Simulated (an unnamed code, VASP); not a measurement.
# TiTeS: VASP beside the unnamed code, part 2 of 2

Wanted: the spread between two codes on one cell, functional and k mesh. The cell is taken from a series of runs on this material, whose earlier steps may have relaxed, scaled, displaced or heated it; both programs get it as it stands.

VASP 6.6.1 and the unnamed code.

So far: The structure; the unnamed code: zone-centre phonons, PBEsol.

## 3. VASP: zone-centre phonons, PBEsol

Level of this step: PBEsol, no spin polarisation; plane waves and PAW (Ti_sv, S, Te) (VASP).

The same cell, functional, mesh and smearing now go to VASP, with its own data sets.

Lines of VASP's logs that name or quote its potential files are left out.

The input, INCAR:

```
SYSTEM = TiTeS
PREC = Accurate
ENCUT = 500
EDIFF = 1E-08
NELM = 120
ISMEAR = 1
SIGMA = 0.2
LREAL = .FALSE.
ALGO = Normal
GGA = PS
NBANDS = 18
LASPH = .TRUE.
LORBIT = 11
LWAVE = .FALSE.
LCHARG = .FALSE.
ISIF = 2
IBRION = 8
GGA_COMPAT = .FALSE.
NELMDL = -8
KPAR = 2
```

The input, POSCAR:

```
TiTeS
1.0
    3.4854096877      0.0000000000      0.0000000000
   -1.7427048439      3.0489427598      0.0000000000
    0.0000000000      0.0000000000     30.0000000000
Ti S Te
1 1 1
Direct
    0.0002592234      0.0005184469      0.3395056009
    0.3323224510      0.6646449021      0.3809370981
    0.6674183255      0.3348366511      0.2762239679
```

The input, KPOINTS:

```
Automatic mesh
0
Gamma
15 15 1
0 0 0
```

Potentials, in the order of the species: Ti_sv, S and Te (PBE family, release 64).

Run with:

```
> mpirun -np 2 vasp_std
```

Numbers of over 12 decimals in the logs are rounded to 6 here.

Log:

```text
[banner, memory and clock lines left out]
running    2 mpi-ranks, on    1 nodes
 distrk:  each k-point on    1 cores,    2 groups
 distr:  one band on    1 cores,    1 groups

 POSCAR found type information on POSCAR TiS Te
 POSCAR found :  3 types and       3 ions
|                                                                             |
|               ----> ADVICE to this user running VASP <----                  |
|                                                                             |
|     You enforced a specific xc type in the INCAR file but a different       |
|     [... a line on the potential file left out ...]
|     I HOPE YOU KNOW WHAT YOU ARE DOING!                                     |
|                                                                             |

 LDA part: xc-table for (Slater+PW92), standard interpolation
 POSCAR, INCAR and KPOINTS ok, starting setup
 FFT: planning ... GRIDC
 FFT: planning ... GRID_SOFT
 FFT: planning ... GRID
 WAVECAR not read
 entering main loop
       N       E                     dE             d eps       ncg     rms          rms(c)
DAV:   1     0.163292672009E+03    0.16329E+03   -0.10292E+04  2824   0.963E+02
DAV:   2     0.208263307865E+01   -0.16121E+03   -0.15716E+03  3020   0.236E+02
DAV:   3    -0.207633849398E+02   -0.22846E+02   -0.22724E+02  4050   0.812E+01
DAV:   4    -0.219144907880E+02   -0.11511E+01   -0.11465E+01  3206   0.182E+01
DAV:   5    -0.220169980030E+02   -0.10251E+00   -0.10246E+00  3674   0.438E+00
DAV:   6    -0.220180605009E+02   -0.10625E-02   -0.10624E-02  3258   0.559E-01
DAV:   7    -0.220180990207E+02   -0.38520E-04   -0.38519E-04  3694   0.919E-02
DAV:   8    -0.220180993285E+02   -0.30781E-06   -0.30784E-06  3252   0.927E-03    0.140E+01
DAV:   9    -0.207591785233E+02    0.12589E+01   -0.31004E+01  2940   0.419E+01    0.110E+01
DAV:  10    -0.198116161243E+02    0.94756E+00   -0.22940E+01  3210   0.333E+01    0.628E+00
DAV:  11    -0.193341362133E+02    0.47748E+00   -0.24819E+00  2648   0.117E+01    0.206E+00
DAV:  12    -0.193522739921E+02   -0.18138E-01   -0.34264E-01  3258   0.392E+00    0.152E+00
DAV:  13    -0.193265300335E+02    0.25744E-01   -0.16889E-01  2804   0.321E+00    0.651E-01
DAV:  14    -0.193261200268E+02    0.41001E-03   -0.10107E-02  2598   0.847E-01    0.339E-01
[...]
DAV:  27    -0.193261658692E+02   -0.41851E-05   -0.99606E-08  2628   0.113E-03    0.441E-04
DAV:  28    -0.193261676899E+02   -0.18207E-05   -0.28803E-08  2678   0.704E-04    0.330E-04
DAV:  29    -0.193261688517E+02   -0.11618E-05   -0.18227E-08  2462   0.460E-04    0.309E-04
DAV:  30    -0.193261690960E+02   -0.24431E-06   -0.32999E-09  2252   0.293E-04    0.174E-04
DAV:  31    -0.193261692368E+02   -0.14085E-06   -0.75106E-10  2004   0.175E-04    0.753E-05
DAV:  32    -0.193261692687E+02   -0.31891E-07    0.12075E-10  1790   0.745E-05    0.265E-05
DAV:  33    -0.193261692897E+02   -0.21009E-07    0.20082E-10  1628   0.502E-05    0.160E-05
DAV:  34    -0.193261692943E+02   -0.45934E-08    0.28455E-10  1444   0.257E-05
   1 F= -.19326169E+02 E0= -.19326797E+02  d E =0.188436E-02
 Linear response reoptimize wavefunctions to high precision
DAV:   1    -0.193261692963E+02   -0.19418E-08    0.29401E-10  1786   0.175E-05
DAV:   2    -0.193261692963E+02   -0.36380E-11    0.30424E-10  1410   0.700E-06
 Linear response DOF=           9
 Linear response progress:
  Degree of freedom:   1/  9
       N       E                     dE             d eps       ncg     rms          rms(c)
RMM:   1    -0.718745189546E+00   -0.71875E+00    0.11863E+01  4068   0.134E+02
RMM:   2    -0.680830765872E+00    0.37914E-01   -0.40327E-01  7163   0.515E+00    0.220E-01
RMM:   3    -0.678405530671E+00    0.24252E-02   -0.25349E-02  8188   0.113E+00    0.111E-01
[...]
RMM:  14    -0.101375737617E+00   -0.71895E-07   -0.79718E-07 11083   0.142E-04    0.106E-05
RMM:  15    -0.101375783531E+00   -0.45913E-07   -0.94244E-08 10958   0.829E-05    0.236E-06
RMM:  16    -0.101375796389E+00   -0.12858E-07   -0.16398E-07 11138   0.443E-05    0.162E-06
RMM:  17    -0.101375805135E+00   -0.87468E-08   -0.30645E-08 10850   0.254E-05    0.121E-06
 first order change of Fermi-energy  -0.98875E-03
 force on displaced ion       2 direction 1 :  -5.580   0.018   0.002
 Linear response progress:
  Degree of freedom:   5/  9
       N       E                     dE             d eps       ncg     rms          rms(c)
RMM:   1    -0.119894994287E+00   -0.11989E+00   -0.17196E-01  5652   0.204E+00
RMM:   2    -0.100486843737E+00    0.19408E-01   -0.12810E-02  4569   0.638E-01    0.123E-01
RMM:   3    -0.101084132048E+00   -0.59729E-03   -0.15190E-03  4882   0.217E-01    0.574E-02
RMM:   4    -0.101560810975E+00   -0.47668E-03   -0.56298E-04  5428   0.102E-01    0.230E-02
RMM:   5    -0.101749729519E+00   -0.18892E-03   -0.13598E-04  5505   0.509E-02    0.137E-02
RMM:   6    -0.101750149946E+00   -0.42043E-06   -0.22376E-05  5176   0.281E-02    0.866E-03
RMM:   7    -0.101728757593E+00    0.21392E-04   -0.98240E-06  5415   0.150E-02    0.245E-03
RMM:   8    -0.101741531981E+00   -0.12774E-04   -0.23208E-05  6061   0.737E-03    0.827E-04
RMM:   9    -0.101742370687E+00   -0.83871E-06    0.61688E-06  6081   0.337E-03    0.401E-04
[...]
RMM:  11    -0.145795768840E+00    0.20006E-05    0.37640E-06  5791   0.166E-03    0.161E-04
RMM:  12    -0.145794484846E+00    0.12840E-05   -0.19055E-06  5765   0.932E-04    0.157E-04
RMM:  13    -0.145793998256E+00    0.48659E-06    0.29290E-07  5387   0.606E-04    0.151E-04
RMM:  14    -0.145793357836E+00    0.64042E-06    0.59133E-07  5161   0.519E-04    0.102E-04
RMM:  15    -0.145793378523E+00   -0.20687E-07    0.74882E-07  5829   0.239E-04    0.357E-05
RMM:  16    -0.145793190049E+00    0.18847E-06    0.40298E-07  5537   0.163E-04    0.212E-05
RMM:  17    -0.145793157751E+00    0.32298E-07    0.27999E-07  5631   0.969E-05    0.119E-05
RMM:  18    -0.145793172963E+00   -0.15211E-07    0.19392E-07  5627   0.633E-05    0.159E-05
RMM:  19    -0.145793176154E+00   -0.31917E-08    0.11951E-07  5284   0.494E-05    0.606E-06
RMM:  20    -0.145793174476E+00    0.16779E-08    0.11826E-07  5523   0.301E-05    0.400E-06
RMM:  21    -0.145793173266E+00    0.12103E-08    0.65758E-08  5847   0.152E-05    0.787E-07
 first order change of Fermi-energy  -0.12886E+01
 force on displaced ion       2 direction 3 :  -0.000   0.135  -8.619
 Linear response progress:
  Degree of freedom:   7/  9
       N       E                     dE             d eps       ncg     rms          rms(c)
RMM:   1    -0.392760389218E-01   -0.39276E-01   -0.11294E-02  9684   0.904E-01
RMM:   2    -0.371968103234E-01    0.20792E-02   -0.34247E-03  8374   0.290E-01    0.676E-02
RMM:   3    -0.373394150375E-01   -0.14260E-03   -0.72387E-04  9454   0.106E-01    0.377E-02
RMM:   4    -0.373901772158E-01   -0.50762E-04   -0.12541E-04 10064   0.412E-02    0.269E-02
RMM:   5    -0.374749472185E-01   -0.84770E-04   -0.28025E-05  8931   0.267E-02    0.361E-03
RMM:   6    -0.374700417140E-01    0.49055E-05   -0.10258E-05  9473   0.133E-02    0.294E-03
RMM:   7    -0.374674370341E-01    0.26047E-05   -0.28466E-06  9608   0.685E-03    0.136E-03
RMM:   8    -0.374653796160E-01    0.20574E-05   -0.68142E-07 10220   0.318E-03    0.465E-04
RMM:   9    -0.374650865084E-01    0.29311E-06   -0.18775E-06 10674   0.155E-03    0.198E-04
RMM:  10    -0.374650776703E-01    0.88381E-08    0.92497E-07 10839   0.729E-04    0.899E-05
RMM:  11    -0.374651674738E-01   -0.89804E-07   -0.29145E-07 10848   0.387E-04    0.368E-05
RMM:  12    -0.374651757032E-01   -0.82294E-08    0.46148E-07 10859   0.209E-04    0.132E-05
RMM:  13    -0.374652018177E-01   -0.26114E-07   -0.84796E-08 11006   0.116E-04    0.696E-06
RMM:  14    -0.374652091650E-01   -0.73474E-08    0.13761E-07 10925   0.639E-05    0.272E-06
RMM:  15    -0.374652067228E-01    0.24422E-08   -0.37825E-08 10873   0.350E-05    0.201E-06
 first order change of Fermi-energy  -0.11059E-02
 force on displaced ion       3 direction 1 :  -2.661  -0.002   0.002
 Linear response progress:
  Degree of freedom:   8/  9
       N       E                     dE             d eps       ncg     rms          rms(c)
RMM:   1    -0.395965093459E-01   -0.39597E-01   -0.10687E-02  5474   0.906E-01
RMM:   2    -0.375070057980E-01    0.20895E-02   -0.34419E-03  4713   0.287E-01    0.657E-02
RMM:   3    -0.376496369258E-01   -0.14263E-03   -0.68650E-04  5273   0.105E-01    0.369E-02
RMM:   4    -0.377016948506E-01   -0.52058E-04   -0.12869E-04  5663   0.421E-02    0.264E-02
RMM:   5    -0.377808488742E-01   -0.79154E-04   -0.29784E-05  4734   0.303E-02    0.115E-02
RMM:   6    -0.377847880678E-01   -0.39392E-05   -0.11533E-05  4904   0.214E-02    0.302E-03
RMM:   7    -0.377799010010E-01    0.48871E-05   -0.35394E-06  5886   0.869E-03    0.153E-03
RMM:   8    -0.377770396735E-01    0.28613E-05   -0.18645E-06  5921   0.341E-03    0.439E-04
RMM:   9    -0.377767652885E-01    0.27439E-06   -0.20040E-06  6129   0.155E-03    0.223E-04
RMM:  10    -0.377768263168E-01   -0.61028E-07    0.69156E-07  6025   0.775E-04    0.117E-04
RMM:  11    -0.377768657899E-01   -0.39473E-07    0.13164E-07  6166   0.425E-04    0.338E-05
RMM:  12    -0.377768728835E-01   -0.70936E-08    0.48172E-07  6103   0.231E-04    0.180E-05
RMM:  13    -0.377769016269E-01   -0.28743E-07    0.89205E-08  6235   0.128E-04    0.905E-06
RMM:  14    -0.377769105925E-01   -0.89656E-08    0.14984E-07  6185   0.706E-05    0.327E-06
RMM:  15    -0.377769126565E-01   -0.20640E-08    0.29142E-08  6216   0.395E-05    0.139E-06
 first order change of Fermi-energy  -0.13053E-01
 force on displaced ion       3 direction 2 :   0.000  -2.675   0.061
 Linear response progress:
  Degree of freedom:   9/  9
       N       E                     dE             d eps       ncg     rms          rms(c)
RMM:   1    -0.893119553746E-01   -0.89312E-01    0.21629E-02  5433   0.121E+00
RMM:   2    -0.869510324310E-01    0.23609E-02   -0.49719E-03  4781   0.348E-01    0.116E-01
RMM:   3    -0.870774874821E-01   -0.12646E-03   -0.98011E-04  4669   0.188E-01    0.970E-02
RMM:   4    -0.870753419674E-01    0.21455E-05   -0.34599E-04  4798   0.133E-01    0.633E-02
RMM:   5    -0.870845883325E-01   -0.92464E-05   -0.10842E-04  4802   0.677E-02    0.484E-02
RMM:   6    -0.871353131009E-01   -0.50725E-04   -0.51833E-05  4743   0.571E-02    0.119E-02
RMM:   7    -0.871354625765E-01   -0.14948E-06   -0.27644E-05  5698   0.282E-02    0.797E-03
RMM:   8    -0.871380445086E-01   -0.25819E-05   -0.82930E-06  5829   0.142E-02    0.279E-03
RMM:   9    -0.871378261258E-01    0.21838E-06   -0.79643E-06  6027   0.615E-03    0.305E-03
RMM:  10    -0.871372782063E-01    0.54792E-06   -0.24561E-06  6014   0.311E-03    0.434E-03
RMM:  11    -0.871390780156E-01   -0.17998E-05   -0.24804E-06  5340   0.230E-03    0.232E-03
RMM:  12    -0.871411544354E-01   -0.20764E-05   -0.14345E-06  5255   0.206E-03    0.419E-04
RMM:  13    -0.871413880337E-01   -0.23360E-06   -0.11454E-06  5633   0.689E-04    0.315E-04
RMM:  14    -0.871426513572E-01   -0.12633E-05   -0.31821E-07  5126   0.865E-04    0.423E-04
RMM:  15    -0.871428822175E-01   -0.23086E-06   -0.77453E-07  5322   0.314E-04    0.328E-04
RMM:  16    -0.871428806016E-01    0.16159E-08   -0.27086E-07  5385   0.213E-04    0.194E-04
RMM:  17    -0.871430117657E-01   -0.13116E-06   -0.24797E-07  5316   0.219E-04    0.406E-05
RMM:  18    -0.871431380643E-01   -0.12630E-06   -0.22969E-07  5237   0.163E-04    0.536E-05
RMM:  19    -0.871431741284E-01   -0.36064E-07   -0.18154E-07  5451   0.786E-05    0.273E-05
RMM:  20    -0.871431754047E-01   -0.12763E-08   -0.65761E-08  5827   0.427E-05    0.231E-05
 first order change of Fermi-energy  -0.81292E+00
 force on displaced ion       3 direction 3 :  -0.000   0.053  -8.801
 Linear response finished
```

Hardware: 2 MPI ranks of AMD EPYC 9R45 (Zen 5), shared host.

OUTCAR, selected parts (step 3):

```text
ion  position               nearest neighbor table
   1  0.000  0.001  0.340-   2 2.37   2 2.37   2 2.38   3 2.77   3 2.77   3 2.78
   2  0.332  0.665  0.381-   1 2.37   1 2.37   1 2.38
   3  0.667  0.335  0.276-   1 2.77   1 2.77   1 2.78

  LATTYP: Found a base centered orthorhombic cell.
 ALAT       =     3.4854096877
 B/A-ratio  =     1.7495462703
 C/A-ratio  =     8.6073095240

 Subroutine GETGRP returns: Found  2 space group operations
 (whereof  2 operations were pure point group operations)

The static configuration has the point symmetry C_1h.

 Found     64 irreducible k-points:

   k-points           NKPTS =     64   k-points in BZ     NKDIM =     64   number of bands    NBANDS=     18

   dimension x,y,z NGX =    28 NGY =   28 NGZ =  224
   dimension x,y,z NGXF=    56 NGYF=   56 NGZF=  448

   ENCUT  =  500.0 eV  36.75 Ry    6.06 a.u.   6.35  6.40 54.70*2*pi/ulx,y,z

   NELECT =      24.0000    total number of electrons

 k-points in reciprocal lattice and weights: Automatic mesh
   0.00000000  0.00000000  0.00000000       0.004
   0.06666667  0.00000000  0.00000000       0.018
   0.13333333  0.00000000  0.00000000       0.018
   0.20000000  0.00000000  0.00000000       0.018
   0.26666667  0.00000000  0.00000000       0.018
   0.33333333  0.00000000  0.00000000       0.018
   0.40000000  0.00000000  0.00000000       0.018
   0.46666667  0.00000000  0.00000000       0.018
   0.00000000  0.06666667  0.00000000       0.009
[...]
0.00000000  0.46666667  0.00000000       0.009
   0.06666667  0.46666667  0.00000000       0.009

 average (electrostatic) potential at core
       1 -83.8264       2 -94.1247       3 -96.5279

  Total        0.3998748      0.1237237      0.0494360     -0.0000000      0.0002533     -0.0000000
  in kB        2.0096030      0.6217835      0.2484445     -0.0000000      0.0012728     -0.0000000
  external PRESSURE =       0.9599437 kB  Pullay stress =       0.0000000 kB

  energy-cutoff  :      500.00
  volume of cell :      318.80
      direct lattice vectors                 reciprocal lattice vectors
     3.485409688  0.000000000  0.000000000     0.286910317  0.163991272  0.000000000
    -1.742704844  3.048942760  0.000000000     0.000000000  0.327982543  0.000000000
     0.000000000  0.000000000 30.000000000     0.000000000  0.000000000  0.033333333

 POSITION                                       TOTAL-FORCE (eV/Angst)
 -----------------------------------------------------------------------------------
     -0.00000      0.00158     10.18517        -0.000000      0.000153      0.003551
     -0.00000      2.02646     11.42811         0.000000     -0.000004      0.019777
      1.74270      1.02090      8.28672         0.000000     -0.000149     -0.023327
 -----------------------------------------------------------------------------------
    total drift:                                0.000001     -0.000120      0.000120

 Eigenvectors and eigenvalues of the dynamical matrix
 ----------------------------------------------------

   1 f  =   11.183644 THz    70.268910 2PiTHz  373.046222 cm-1    46.251816 meV
             X         Y         Z           dx          dy          dz
     -0.000000  0.001581 10.185168     0.000000   -0.022099    0.767067
     -0.000000  2.026464 11.428113    -0.000000    0.023226   -0.620711
      1.742705  1.020898  8.286719    -0.000000    0.001759   -0.159047

   2 f  =    8.120289 THz    51.021278 2PiTHz  270.863672 cm-1    33.582800 meV
             X         Y         Z           dx          dy          dz
     -0.000000  0.001581 10.185168     0.000000   -0.626726   -0.026867
     -0.000000  2.026464 11.428113    -0.000000    0.778536    0.016003
      1.742705  1.020898  8.286719     0.000000   -0.006516    0.008670

   3 f  =    8.046229 THz    50.555951 2PiTHz  268.393326 cm-1    33.276516 meV
             X         Y         Z           dx          dy          dz
     -0.000000  0.001581 10.185168     0.625682    0.000000    0.000000
     -0.000000  2.026464 11.428113    -0.780036   -0.000000   -0.000000
      1.742705  1.020898  8.286719     0.008153    0.000000   -0.000000

   4 f  =    6.165454 THz    38.738693 2PiTHz  205.657423 cm-1    25.498259 meV
             X         Y         Z           dx          dy          dz
     -0.000000  0.001581 10.185168    -0.000000    0.008624   -0.424114
     -0.000000  2.026464 11.428113    -0.000000   -0.000479   -0.678207
      1.742705  1.020898  8.286719     0.000000   -0.005232    0.600050

   5 f  =    3.647001 THz    22.914781 2PiTHz  121.650848 cm-1    15.082776 meV
             X         Y         Z           dx          dy          dz
     -0.000000  0.001581 10.185168    -0.000000    0.613354    0.005837
     -0.000000  2.026464 11.428113    -0.000000    0.488758    0.003407
      1.742705  1.020898  8.286719     0.000000   -0.620349   -0.005858

   6 f  =    3.637802 THz    22.856983 2PiTHz  121.344007 cm-1    15.044733 meV
             X         Y         Z           dx          dy          dz
     -0.000000  0.001581 10.185168     0.615002    0.000000    0.000000
     -0.000000  2.026464 11.428113     0.486822    0.000000    0.000000
      1.742705  1.020898  8.286719    -0.620304   -0.000000   -0.000000

   7 f/i=    0.002060 THz     0.012946 2PiTHz    0.068729 cm-1     0.008521 meV
             X         Y         Z           dx          dy          dz
     -0.000000  0.001581 10.185168     0.000000    0.478283    0.041599
     -0.000000  2.026464 11.428113     0.000000    0.391544    0.033844
      1.742705  1.020898  8.286719     0.000000    0.781314    0.067906

   8 f/i=    0.002811 THz     0.017659 2PiTHz    0.093750 cm-1     0.011624 meV
             X         Y         Z           dx          dy          dz
     -0.000000  0.001581 10.185168     0.479890   -0.000000    0.000000
     -0.000000  2.026464 11.428113     0.393127   -0.000000    0.000000
      1.742705  1.020898  8.286719     0.784319   -0.000000    0.000000

   9 f/i=    0.003887 THz     0.024421 2PiTHz    0.129646 cm-1     0.016074 meV
             X         Y         Z           dx          dy          dz
     -0.000000  0.001581 10.185168    -0.000000   -0.041155    0.478800
     -0.000000  2.026464 11.428113    -0.000000   -0.033924    0.391586
      1.742705  1.020898  8.286719    -0.000000   -0.068138    0.780976

 ELASTIC MODULI CONTR FROM IONIC RELAXATION (kBar)
 Direction    XX          YY          ZZ          XY          YZ          ZX
 --------------------------------------------------------------------------------
 XX        -102.3511    -62.5655   -130.1829      0.0000     45.5561     -0.0000
 YY         -62.5655   -100.8302   -127.5010      0.0000    -42.9136      0.0000
 ZZ        -130.1829   -127.5010   -245.3426      0.0000      1.9367     -0.0000
 XY           0.0000      0.0000      0.0000    -24.4780      0.0000     45.2840
 YZ          45.5561    -42.9136      1.9367      0.0000   -122.9835      0.0000
 ZX          -0.0000      0.0000     -0.0000     45.2840      0.0000    -98.6386
 --------------------------------------------------------------------------------
```

This run has no spin polarisation, so a moment on Ti, if there is one, isn't seen.

## 4. Side by side

Known differences besides the potentials themselves: the unnamed code cuts the interaction across the vacuum, VASP repeats the sheet without a dipole correction; the data sets hold 34 valence electrons in the unnamed code (on its PAW soft_1 files) and 24 in VASP; the cutoff is 420 eV in the unnamed code and 500 eV in VASP; the unnamed code makes its cores anew for this functional, VASP keeps those of its PBE data sets. Total energies have different zeros and are not compared.

The two programs side by side:

| quantity | unnamed code | VASP | difference |
| --- | --- | --- | --- |
| optical mode 1 (cm⁻¹) | 121.0 | 121.3 | -0.25 % |
| optical mode 2 (cm⁻¹) | 121.3 | 121.7 | -0.28 % |
| optical mode 3 (cm⁻¹) | 205.6 | 205.7 | -0.03 % |
| optical mode 4 (cm⁻¹) | 267.5 | 268.4 | -0.34 % |
| optical mode 5 (cm⁻¹) | 269.7 | 270.9 | -0.44 % |
| optical mode 6 (cm⁻¹) | 372.7 | 373.0 | -0.10 % |

Modes are paired by rising frequency, not by their patterns, so a pair may set unlike modes beside each other; they are those without the splitting of longitudinal modes. Where the cell holds vacuum, a pressure given here is an average over it and none of the material.

## 5. What came out

| Quantity | Value |
| --- | --- |
| r.m.s. difference of the optical zone-centre modes, each program's sorted by frequency (zone-centre phonons, PBEsol) | 0.66 cm⁻¹ |

In words: The r.m.s. difference of the optical zone-centre modes, each program's sorted by frequency is 0.66 cm⁻¹ (zone-centre phonons, PBEsol). The data sets hold unlike numbers of valence electrons (34 in the unnamed code and 24 in VASP), so part of the differences may come from the potentials. How closely two codes agree says nothing of how well the functional describes the real material.

[Lines on the potential files, build, host, timing and source positions are cut from VASP's logs without a mark.]

[Logs are printed without paths, hosts, clocks, repeated set-up lines and the standing remarks that a program may print on its own settings, such as how far it seeks lower states.]

[Hosts, paths, dates, database ids (printed as entryN), source tags and the programs' standing remarks are cut or masked in the printed files.]

[VASP runs that did not converge can be left out without a line of their own.]
